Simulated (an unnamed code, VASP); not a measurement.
# CsNbS3: VASP beside the unnamed code, part 3 of 3

Wanted: the spread between two codes on one cell, functional and k mesh. The cell is generated by rule, not measured, and may not be a known phase. The cell is taken from a series of runs on this material, whose earlier steps may have relaxed, scaled, displaced or heated it; both programs get it as it stands.

VASP 6.6.1 and the unnamed code.

So far: The structure; VASP: relaxation of cell and atoms, PBEsol, pair 1; the unnamed code: relaxation of cell and atoms, PBEsol, pair 1; Differences; VASP: relaxation of cell and atoms, PBEsol, pair 2; the unnamed code: relaxation of cell and atoms, PBEsol, pair 2.

**8. The unnamed code: relaxation of cell and atoms, PBEsol, pair 3**

Level of this step: the unnamed code beside VASP: Kohn-Sham DFT, plane waves, PBEsol (unnamed code).

The relaxed volume is the usual yardstick between codes: in a stiff, nearly cubic crystal its relative difference is about their pressure difference at one cell divided by the bulk modulus.

The cell is taken from a series of runs on this material, whose earlier steps may have relaxed, scaled, displaced or heated it; both programs get it as it stands.

Input file input.yaml:

```yaml
crystal:
  lattice:
    - [4.872038523, 4.872038523, 0.0]
    - [4.872038523, 0.0, 4.872038523]
    - [4.872038523, 0.0, -4.872038523]
  atoms:
    - { symbol: Cs, position: [0.0, 0.0, 0.0] }
    - { symbol: Cs, position: [0.0, 0.5, 0.5] }
    - { symbol: Nb, position: [0.5, 0.25, 0.75] }
    - { symbol: Nb, position: [0.5, 0.75, 0.25] }
    - { symbol: S, position: [0.5, -0.0073795367, 0.0073795367] }
    - { symbol: S, position: [0.5, 0.5073795367, 0.4926204633] }
    - { symbol: S, position: [-0.0016611581, 0.500830579, 0.000830579] }
    - { symbol: S, position: [0.0016611581, -0.000830579, 0.499169421] }
    - { symbol: S, position: [0.5, 0.0082101157, 0.5082101157] }
    - { symbol: S, position: [0.5, 0.4917898843, -0.0082101157] }
kpoints:
  mp_grid: { grid: [8, 8, 8] }
hamiltonian:
  xc: pbesol
  pseudopotentials: { kind: paw, paw: { folder: soft_1 }, xc_functional: pbe }
scf:
  occupations: { method: methfessel_paxton, width: 0.2 }
output:
  forces: true
  stress: true
  eigenvalues: true
relax:
  adjacent_minimum: "off"
  f_tol: 0.002
  max_steps: 120
  cell: { stress_tol: 0.03 }
```

The run is started by

```bash
$ dft run input.yaml --threads 4 --pin off --max-ram 16384MiB --backend cpu --events-out ev --progress --plain --runs-dir out
```

Numbers of over 12 decimals in the logs are rounded to 6 here.

Log:

```text
[...]
Crystal: 10 atoms, lattice volume = 231.293 Å³
Basis set: ecut = 420 eV, 4573 PW (Γ), exchange–correlation on 96×96×96 points (8 copies of the dense FFT grid, shifted against one another)
Bands: 50, of which v1, the nominal top of the filled ones, is band 40 counted from 1 (39 counted from 0)
Symmetry: 8 space group operations
[...]
k-points: 95 of 512
[...]
- { symbol: Nb, position: [0.5, 0.750000, 0.250000] }
    - { symbol: S, position: [0.5, -0.00654296, 0.00654296] }
    - { symbol: S, position: [0.5, 0.506543, 0.493457] }
    - { symbol: S, position: [4.5514647681195987e-5, 0.499977, -2.2757323840633115e-5] }
    - { symbol: S, position: [-4.5514647681195987e-5, 2.275732384066087e-5, 0.500023] }
    - { symbol: S, position: [0.5, 0.00651858, 0.506519] }
    - { symbol: S, position: [0.5, 0.493481, -0.00651858] }
[key lines of the parts left out:]
SCF converged after 5 iterations
Free energy (F): -25482.324070 eV
Fermi energy:    7.820825 eV
P = ⅓ Tr σ = 0.0000 GPa (0.000 kbar)
```

Elapsed: 86 s, on 4 threads of Intel Xeon Platinum 8488C (Sapphire Rapids), shared host; peak memory 1.3 GiB.

**9. VASP: relaxation of cell and atoms, PBEsol, pair 3**

The same cell, functional, mesh and smearing now go to VASP, with its own data sets.

Input file INCAR:

```
SYSTEM = CsNbS3
PREC = Accurate
ENCUT = 500
EDIFF = 1E-07
NELM = 120
ISMEAR = 1
SIGMA = 0.2
LREAL = .FALSE.
ALGO = Normal
GGA = PS
NBANDS = 50
LASPH = .TRUE.
LORBIT = 11
LWAVE = .FALSE.
LCHARG = .FALSE.
ISIF = 3
IBRION = 2
NSW = 80
EDIFFG = -0.005
GGA_COMPAT = .FALSE.
NELMIN = 4
EFERMI = MIDGAP
KPAR = 2
```

Input file POSCAR:

```
CsNbS3
1.0
    4.8720390000      4.8720390000      0.0000000000
    4.8720390000      0.0000000000      4.8720390000
    4.8720390000      0.0000000000     -4.8720390000
Cs Nb S
2 2 6
Direct
    0.0000000000      0.0000000000      0.0000000000
    0.0000000000      0.5000000000      0.5000000000
    0.4999998974      0.2500000513      0.7499999487
    0.4999998974      0.7499999487      0.2500000513
    0.4999998974      0.9926204408      0.0073795592
    0.4999998974      0.5073795592      0.4926204408
    0.9983388885      0.5008304531      0.0008305557
    0.0016611115      0.9991694443      0.4991693416
    0.4999998974      0.0082102175      0.5082101149
    0.4999998974      0.4917898851      0.9917899877
```

Input file KPOINTS:

```
Automatic mesh
0
Gamma
8 8 8
0 0 0
```

Potentials, in the order of the species: Cs_sv, Nb_sv and S (PBE family, release 64).

The run is started by

```bash
$ mpirun -np 2 vasp_std
```

Log:

```text
[... set-up lines as in an earlier step ...]
 entering main loop
       N       E                     dE             d eps       ncg     rms          rms(c)
DAV:   1     0.656026512546E+03    0.65603E+03   -0.37669E+04  9532   0.143E+03
DAV:   2    -0.394126527894E+01   -0.65997E+03   -0.63706E+03 13642   0.410E+02
DAV:   3    -0.629803357387E+02   -0.59039E+02   -0.58097E+02 13480   0.113E+02
DAV:   4    -0.671566317529E+02   -0.41763E+01   -0.41633E+01 16504   0.321E+01
[...]
DAV:  15    -0.601369533965E+02   -0.82892E-07   -0.80713E-06 12578   0.155E-02    0.729E-03
DAV:  16    -0.601369527865E+02    0.61000E-06   -0.30213E-06 13832   0.907E-03    0.281E-03
DAV:  17    -0.601369528314E+02   -0.44846E-07   -0.35466E-07 10246   0.398E-03
   1 F= -.60136953E+02 E0= -.60143223E+02  d E =-.601370E+02
[... from here on, the cycles between the ionic steps are left out ...]
   2 F= -.60139583E+02 E0= -.60145724E+02  d E =-.263035E-02
   3 F= -.60140026E+02 E0= -.60146216E+02  d E =-.307320E-02
   4 F= -.60140782E+02 E0= -.60146839E+02  d E =-.755938E-03
   5 F= -.60140867E+02 E0= -.60146845E+02  d E =-.840633E-03
   6 F= -.60141146E+02 E0= -.60146984E+02  d E =-.279756E-03
   7 F= -.60141218E+02 E0= -.60146929E+02  d E =-.350959E-03
   8 F= -.60141218E+02 E0= -.60146923E+02  d E =-.351213E-03
   9 F= -.60141218E+02 E0= -.60146910E+02  d E =-.350915E-03
  10 F= -.60141223E+02 E0= -.60146913E+02  d E =-.508198E-05
  11 F= -.60141223E+02 E0= -.60146914E+02  d E =-.570018E-05
[...]
reached required accuracy - stopping structural energy minimisation
```

Hardware: 2 MPI ranks of AMD EPYC 9R45 (Zen 5), shared host.

Parts of OUTCAR (step 9):

```text
  Total        0.0098892      0.0020852      0.0194845      0.0000000      0.0000000      0.0000000
  in kB        0.0683239      0.0144069      0.1346176      0.0000000      0.0000000      0.0000000
  external PRESSURE =       0.0724495 kB  Pullay stress =       0.0000000 kB

 POSITION                                       TOTAL-FORCE (eV/Angst)
 -----------------------------------------------------------------------------------
      0.00000      0.00000      0.00000        -0.000000      0.000000      0.000000
      4.88140      0.00000      0.00000        -0.000000      0.000000      0.000000
      7.32210      2.43399     -2.43974         0.000000      0.000000      0.000000
      7.32210      2.43399      2.43974        -0.000000      0.000000      0.000000
      7.32210      2.43399      4.81847         0.000000      0.000000     -0.003164
      7.32210      2.43399      0.06102        -0.000000      0.000000      0.003164
      7.32210      4.86367      2.43974         0.000000      0.004136      0.000000
      7.32210      0.00430      2.43975        -0.000000     -0.004136      0.000000
      4.94686      2.43399     -2.43974        -0.000217      0.000000      0.000000
      9.69734      2.43399     -2.43975         0.000217      0.000000      0.000000
 -----------------------------------------------------------------------------------
    total drift:                                0.003402      0.003387     -0.000037

  FREE ENERGIE OF THE ION-ELECTRON SYSTEM (eV)
  ---------------------------------------------------
  free  energy   TOTEN  =       -60.1412232749 eV

  energy  without entropy=      -60.1582968875  energy(sigma->0) =      -60.14691448

[... 1 part as in an earlier step ...]

[... 3 further parts left out ...]
[key lines of the parts left out:]
E-fermi :   4.4022
```

**10. Differences**

The two programs side by side:

```
                                         quantity  unnamed   VASP  difference
                                      volume (Å³)  231.98  231.90     +0.04 %
edge a after relaxation, in the typed setting (Å)   6.894   6.894     +0.00 %
edge b after relaxation, in the typed setting (Å)   6.903   6.902     +0.02 %
```

**11. Summary of results**

| Property | Result |
| --- | --- |
| difference in volume (relaxation of cell and atoms, PBEsol, pair 1) | 0.018 % |
| difference in volume (relaxation of cell and atoms, PBEsol, pair 2) | 0.019 % |
| difference in volume (relaxation of cell and atoms, PBEsol, pair 3) | 0.036 % |

What this shows: The difference in volume is 0.036 % (relaxation of cell and atoms, PBEsol, pair 3), within the 1.2 % picked in this series as the mark of a large difference, as far as the stopping tolerances let one tell. How closely two codes agree says nothing of how well the functional describes the real material.

[Lines on the potential files, build, host, timing and source positions are cut from VASP's logs without a mark.]

[Logs are printed without paths, hosts, clocks, repeated set-up lines and the standing remarks that a program may print on its own settings, such as how far it seeks lower states.]

[Hosts, paths, dates, database ids (printed as entryN), source tags and the programs' standing remarks are cut or masked in the printed files.]

[VASP runs that did not converge can be left out without a line of their own.]
